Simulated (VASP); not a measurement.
# AlCuSF (P4/nmm) in VASP: single point with PBE

Aim: the single point of AlCuSF with PBE.

All numbers are computed with VASP 6.6.1; they aren't measurements. Logs are shortened: lines on timing, memory, paths and dates and some standing lists are left out, and cuts for length are marked.

### Step 1. The cell of the first run

It takes space group P4/nmm (No. 129, tetragonal). The conventional cell has a = 3.627 Å, b = 3.627 Å, c = 7.936 Å, α = 90.00°, β = 90.00°, γ = 90.00°. Within 3.0 Å of F (site symmetry -4m2) lie 4 S at 2.23 Å and 4 F at 2.56 Å. Al (site symmetry 4mm) has 4 Cu at 2.26 Å and 4 S at 2.88 Å within 3.0 Å. Cu (site symmetry -4m2) has 4 Al at 2.26 Å and 4 Cu at 2.56 Å within 3.0 Å. Within 3.0 Å of S (site symmetry 4mm) lie 4 F at 2.23 Å and 4 Al at 2.88 Å.

### Step 2. Single point, PBE

INCAR

```
SYSTEM = AlCuSF
PREC = Accurate
ENCUT = 520
EDIFF = 1E-6
ISMEAR = -1
SIGMA = 0.1
LREAL = .False.
LASPH = .True.
NELM = 60
ALGO = Normal
ISIF = 2
LWAVE = .False.
LCHARG = .False.
GGA = PE
NBANDS = 37
NELECT = 53.0
```

KPOINTS

```
regular mesh
0
Gamma
  9 9 5
  0 0 0
```

POSCAR

```
AlCuSF
1.0
    3.6265620000      0.0000000000      0.0000000000
    0.0000000000      3.6265620000      0.0000000000
    0.0000000000      0.0000000000      7.9363760000
F Al Cu S
2 2 2 2
Direct
    0.2500000000      0.7500000000      0.5000000000
    0.7500000000      0.2500000000      0.5000000000
    0.2500000000      0.2500000000      0.1708000000
    0.7500000000      0.7500000000      0.8292000000
    0.2500000000      0.7500000000      0.0000000000
    0.7500000000      0.2500000000      0.0000000000
    0.2500000000      0.2500000000      0.6646000000
    0.7500000000      0.7500000000      0.3354000000
```

Potentials or basis: VASP PAW PBE potentials, release 64 (F, Al, Cu, S).

Command:

```
$ cat potpaw_PBE.64/F/POTCAR potpaw_PBE.64/Al/POTCAR potpaw_PBE.64/Cu/POTCAR potpaw_PBE.64/S/POTCAR > POTCAR
$ mpirun -np 1 vasp_std > vasp.out
```

OUTCAR:

```text
SYSTEM = AlCuSF
   PREC = Accurate
   ENCUT = 520
   EDIFF = 1E-6
   ISMEAR = -1
   LREAL = .False.
   LASPH = .True.
   NELM = 60
   ISIF = 2
   GGA = PE
   NELECT = 53.0

 ion  position               nearest neighbor table
   1  0.250  0.750  0.500-   7 2.23   8 2.23   7 2.23   8 2.23
   2  0.750  0.250  0.500-   7 2.23   8 2.23   8 2.23   7 2.23
   3  0.250  0.250  0.171-   5 2.26   6 2.26   5 2.26   6 2.26   8 2.88   8 2.88   8 2.88   8 2.88

   4  0.750  0.750  0.829-   5 2.26   6 2.26   6 2.26   5 2.26   7 2.88   7 2.88   7 2.88   7 2.88

   5  0.250  0.750  0.000-   3 2.26   4 2.26   3 2.26   4 2.26   6 2.56   6 2.56   6 2.56   6 2.56

   6  0.750  0.250  0.000-   3 2.26   4 2.26   4 2.26   3 2.26   5 2.56   5 2.56   5 2.56   5 2.56

   7  0.250  0.250  0.665-   1 2.23   2 2.23   1 2.23   2 2.23   4 2.88   4 2.88   4 2.88   4 2.88

   8  0.750  0.750  0.335-   1 2.23   2 2.23   2 2.23   1 2.23   3 2.88   3 2.88   3 2.88   3 2.88

  LATTYP: Found a simple tetragonal cell.
 ALAT       =     3.6265620000
 C/A-ratio  =     2.1884021285

  Lattice vectors:

 A1 = (   3.6265620000,   0.0000000000,   0.0000000000)
 A2 = (   0.0000000000,   3.6265620000,   0.0000000000)
 A3 = (   0.0000000000,   0.0000000000,   7.9363760000)

Analysis of symmetry for initial positions (statically):
=====================================================================
 Subroutine PRICEL returns:
 Original cell was already a primitive cell.

 Routine SETGRP: Setting up the symmetry group for a
 simple tetragonal supercell.

 Subroutine GETGRP returns: Found 16 space group operations
 (whereof  4 operations were pure point group operations)
 out of a pool of 16 trial point group operations.

The static configuration has the point symmetry C_2h.
 The point group associated with its full space group is D_4h.

Analysis of symmetry for dynamics (positions and initial velocities):
=====================================================================
 Subroutine PRICEL returns:
 Original cell was already a primitive cell.

 Routine SETGRP: Setting up the symmetry group for a
 simple tetragonal supercell.

 Subroutine GETGRP returns: Found 16 space group operations
 (whereof  4 operations were pure point group operations)
 out of a pool of 16 trial point group operations.

The dynamic configuration has the point symmetry C_2h.
 The point group associated with its full space group is D_4h.

 Subroutine INISYM returns: Found 16 space group operations
 (whereof  4 operations are pure point group operations),
 and found     1 'primitive' translations

----------------------------------------------------------------------------------------

                                     Primitive cell

  volume of cell :     104.3788

  direct lattice vectors                    reciprocal lattice vectors
     3.626562000  0.000000000  0.000000000     0.275743252  0.000000000  0.000000000
     0.000000000  3.626562000  0.000000000     0.000000000  0.275743252  0.000000000
     0.000000000  0.000000000  7.936376000     0.000000000  0.000000000  0.126002095

  length of vectors
     3.626562000  3.626562000  7.936376000     0.275743252  0.275743252  0.126002095

  position of ions in fractional coordinates (direct lattice)
     0.250000000  0.750000000  0.500000000
     0.750000000  0.250000000  0.500000000
     0.250000000  0.250000000  0.170800000
     0.750000000  0.750000000  0.829200000
     0.250000000  0.750000000  0.000000000
     0.750000000  0.250000000  0.000000000
     0.250000000  0.250000000  0.664600000
     0.750000000  0.750000000  0.335400000

  ion indices of the primitive-cell ions
   primitive index   ion index
                 1           1
                 2           2
                 3           3
                 4           4
                 5           5
                 6           6
                 7           7
                 8           8

----------------------------------------------------------------------------------------

 KPOINTS: regular mesh

Automatic generation of k-mesh.
 Grid dimensions read from file:
 generate k-points for:    9    9    5

 Generating k-lattice:

  Cartesian coordinates                     Fractional coordinates (reciprocal lattice)
     0.030638139  0.000000000  0.000000000     0.111111111  0.000000000  0.000000000
     0.000000000  0.030638139  0.000000000     0.000000000  0.111111111  0.000000000
     0.000000000  0.000000000  0.025200419     0.000000000  0.000000000  0.200000000

  Length of vectors
     0.030638139  0.030638139  0.025200419

  Shift w.r.t. Gamma in fractional coordinates (k-lattice)
     0.000000000  0.000000000  0.000000000

 Subroutine IBZKPT returns following result:
 ===========================================

 Found     45 irreducible k-points:

 Following reciprocal coordinates:
            Coordinates               Weight
  0.000000  0.000000  0.000000      1.000000
  0.111111  0.000000  0.000000      4.000000
  0.222222  0.000000  0.000000      4.000000
  0.333333  0.000000  0.000000      4.000000
  0.444444  0.000000  0.000000      4.000000
  0.111111  0.111111  0.000000      4.000000
[... 16 lines left out ...]
  0.333333  0.111111  0.200000     16.000000
  0.444444  0.111111  0.200000     16.000000
 [... further k-points ...]
   k-points           NKPTS =     45   k-points in BZ     NKDIM =     45   number of bands    NBANDS=     37
   number of dos      NEDOS =    301   number of ions     NIONS =      8
   total plane-waves  NPLWV =  47040
   dimension x,y,z NGX =    28 NGY =   28 NGZ =   60
   dimension x,y,z NGXF=    56 NGYF=   56 NGZF=  120
   ions per type =               2   2   2   2
   NGX,Y,Z   is equivalent  to a cutoff of  12.84, 12.84, 12.57 a.u.
   NGXF,Y,Z  is equivalent  to a cutoff of  25.67, 25.67, 25.14 a.u.
 SYSTEM =  AlCuSF
   PREC   = accura    normal or accurate (medium, high low for compatibility)
   ISTART =      0    job   : 0-new  1-cont  2-samecut
   ICHARG =      2    charge: 1-file 2-atom 10-const
   ISPIN  =      1    spin polarized calculation?
   LNONCOLLINEAR =      F non collinear calculations
   LSORBIT =      F    spin-orbit coupling
   LASPH  =      T    aspherical Exc in radial PAW
   ENCUT  =  520.0 eV  38.22 Ry    6.18 a.u.   6.74  6.74 14.76*2*pi/ulx,y,z
   NELM   =     60;   NELMIN=  2; NELMDL= -5     # of ELM steps
   EDIFF  = 0.1E-05   stopping-criterion for ELM
   LREAL  =      F    real-space projection
   EDIFFG = 0.1E-04   stopping-criterion for IOM
   NSW    =      0    number of steps for IOM
   IBRION =     -1    ionic relax: 0-MD 1-quasi-New 2-CG
   NFREE  =      0    steps in history (QN), initial steepest desc. (CG)
   ISIF   =      2    stress and relaxation
   ISYM   =      2    0-nonsym 1-usesym 2-fastsym
   POTIM  = 0.5000    time-step for ionic-motion
   TEBEG  =    0.0;   TEEND  =   0.0 temperature during run
   PSTRESS=    0.0 pullay stress
   NELECT =      53.0000    total number of electrons
   NUPDOWN=      -1.0000    fix difference up-down
   EMIN   =  10.00;   EMAX   =-10.00  energy-range for DOS
   EFERMI =   0.00;   METHOD = LEGACY
   ISMEAR =    -1;   SIGMA  =   0.10  broadening in eV -4-tet -1-fermi 0-gaus
   EFERMI_NEDOS =   21; number of points for ismear=-14 and -15
   IALGO  =     38    algorithm
   IMIX   =      4    mixing-type and parameters
     AMIX     =   0.40;   BMIX     =  1.00
     AMIX_MAG =   1.60;   BMIX_MAG =  1.00
  volume/ion in A,a.u.               =      13.05        88.05
  Fermi-wavevector in a.u.,A,eV,Ry     =   1.306059  2.468093 23.208667  1.705789
  Thomas-Fermi vector in A             =   2.436886
   LORBIT       =      0    0 simple, 1 ext, 2 COOP (PROOUT), +10 PAW based schemes
   GGA     = PE    functional components
   LHFCALC =     F    Hartree Fock is set to
   AEXX    =    0.0000 exact exchange contribution
   IVDW    =     0    specifies the selected vdW correction
   LEPSILON=     F    determine dielectric tensor
   LRPA    =     F    only Hartree local field effects (RPA)
 non-spin polarized calculation
  energy-cutoff  :      520.00
  volume of cell :      104.38
 maximum number of plane-waves:      2838
 NGX is ok and might be reduce to    28
   NGX = 13   NGY = 13   NGZ = 29

 number of electron      53.0000011 magnetization

 Free energy of the ion-electron system (eV)
  ---------------------------------------------------
  ext. energy  EPLUGINS =         0.00000000
  ---------------------------------------------------
  free energy    TOTEN  =       -31.23884691 eV

  energy without entropy =      -31.07184498  energy(sigma->0) =      -31.15534594

 E-fermi :   6.6059     XC(G=0): -10.9605

 val. band max:        6.6007075698   @ k =   0.4444   0.4444   0.0000
 cond. band min:       6.6061299338   @ k =   0.2222   0.2222   0.2000
 fundamental gap:      0.0054223640
 Fermi energy:         6.6059413696

 k-point     1 :       0.0000    0.0000    0.0000
  band No.  band energies     occupation
      1     -17.1249      2.00000
      2     -15.8946      2.00000
      3      -6.7163      2.00000
      4      -5.9205      2.00000
      5      -2.1500      2.00000
      6       0.1507      2.00000
[... 29 lines left out ...]
     36      13.7104      0.00000
     37      13.9980      0.00000

 k-point     2 :       0.1111    0.0000    0.0000
  band No.  band energies     occupation
      1     -17.0851      2.00000
      2     -15.9273      2.00000
      3      -6.6709      2.00000
      4      -5.8973      2.00000
      5      -2.0801      2.00000
      6      -0.0377      2.00000
[... 29 lines left out ...]
     36      14.0996      0.00000
     37      14.2775      0.00000

 k-point     3 :       0.2222    0.0000    0.0000
  band No.  band energies     occupation
      1     -16.9714      2.00000
      2     -16.0237      2.00000
      3      -6.5413      2.00000
      4      -5.8544      2.00000
      5      -1.8702      2.00000
      6      -0.2923      2.00000
[... 29 lines left out ...]
     36      14.7100      0.00000
     37      15.2094      0.00000

 k-point     4 :       0.3333    0.0000    0.0000
  band No.  band energies     occupation
      1     -16.7986      2.00000
      2     -16.1770      2.00000
      3      -6.3489      2.00000
      4      -5.8550      2.00000
      5      -1.5153      2.00000
      6      -0.4426      2.00000
[... 29 lines left out ...]
     36      14.2785      0.00000
     37      14.6350      0.00000
[... 683 lines left out ...]
      1     -16.9378      2.00000
      2     -16.0451      2.00000
      3      -6.5393      2.00000
      4      -5.8032      2.00000
      5      -1.8642      2.00000
      6      -0.3539      2.00000
[... 29 lines left out ...]
     36      14.3663      0.00000
     37      15.3044      0.00000

 k-point    23 :       0.3333    0.1111    0.2000
  band No.  band energies     occupation
      1     -16.7724      2.00000
      2     -16.1865      2.00000
      3      -6.3513      2.00000
      4      -5.8370      2.00000
      5      -1.4889      2.00000
      6      -0.4006      2.00000
[... 29 lines left out ...]
     36      14.7455      0.00000
     37      14.9793      0.00000

 k-point    24 :       0.4444    0.1111    0.2000
  band No.  band energies     occupation
      1     -16.5740      2.00000
      2     -16.3697      2.00000
      3      -6.1397      2.00000
      4      -5.9530      2.00000
      5      -0.9842      2.00000
      6      -0.5042      2.00000
[... 29 lines left out ...]
     36      14.5106      0.00000
     37      14.7879      0.00000

 [... further k-points ...]

------------------------ aborting loop because EDIFF is reached ----------------------------------------

  FORCE on cell =-STRESS in cart. coord.  units (eV):
  Direction    XX          YY          ZZ          XY          YZ          ZX
  --------------------------------------------------------------------------------------
  -------------------------------------------------------------------------------------
  Total       -2.9008772     -2.9008772     -0.1711398      0.0000000     -0.0000000      0.0000000
  in kB      -44.5274152    -44.5274152     -2.6269332      0.0000000     -0.0000000      0.0000000
  external PRESSURE =     -30.5605879 kB  Pullay stress =       0.0000000 kB

 VOLUME and BASIS-vectors are now :
 -----------------------------------------------------------------------------
  energy-cutoff  :      520.00
  volume of cell :      104.38
      direct lattice vectors                 reciprocal lattice vectors
     3.626562000  0.000000000  0.000000000     0.275743252  0.000000000  0.000000000
     0.000000000  3.626562000  0.000000000     0.000000000  0.275743252  0.000000000
     0.000000000  0.000000000  7.936376000     0.000000000  0.000000000  0.126002095

 POSITION                                       TOTAL-FORCE (eV/Angst)
 -----------------------------------------------------------------------------------
      0.90664      2.71992      3.96819        -0.000000     -0.000000      0.000000
      2.71992      0.90664      3.96819        -0.000000     -0.000000      0.000000
      0.90664      0.90664      1.35553         0.000000      0.000000      4.758270
      2.71992      2.71992      6.58084         0.000000      0.000000     -4.758270
      0.90664      2.71992      0.00000         0.000000     -0.000000      0.000000
      2.71992      0.90664      0.00000        -0.000000      0.000000      0.000000
      0.90664      0.90664      5.27452         0.000000      0.000000      3.593782
      2.71992      2.71992      2.66186         0.000000      0.000000     -3.593782
 -----------------------------------------------------------------------------------
    total drift:                                0.000000      0.000000     -0.000000

  FREE ENERGIE OF THE ION-ELECTRON SYSTEM (eV)
  ---------------------------------------------------
  free  energy   TOTEN  =       -31.2388469109 eV

  energy  without entropy=      -31.0718449754  energy(sigma->0) =      -31.15534594
```

Wall time 3.5 min (1 thread of Intel Xeon Platinum 8488C (Sapphire Rapids), shared host); peak memory 0.3 GiB.

Results:

| Property | Result |
| --- | --- |
| Free energy | -31.2388 eV |
| Largest force | 4.758 eV/Å |

Forces on the atoms (eV/Å):
```
F    0.000  0.000  0.000
F    0.000  0.000  0.000
Al   0.000  0.000  4.758
Al   0.000  0.000 -4.758
Cu   0.000  0.000  0.000
Cu   0.000  0.000  0.000
S    0.000  0.000  3.594
S    0.000  0.000 -3.594
```

Levels at points of the mesh, in eV from the Fermi level:
```tsv
k point	band 25	band 26	band 27	band 28	band 29	band 30
(0.00, 0.00, 0.00)	-0.91	-0.64	-0.64	1.01	1.81	2.10
```

Caveat: the cell carries a net charge on a neutralising background, which shifts energy and pressure; the cell is charged against a uniform background, so pressure and absolute levels hang on convention; an odd number of electrons without spin polarisation forces a metal; a magnetic or distorted state may lie lower.
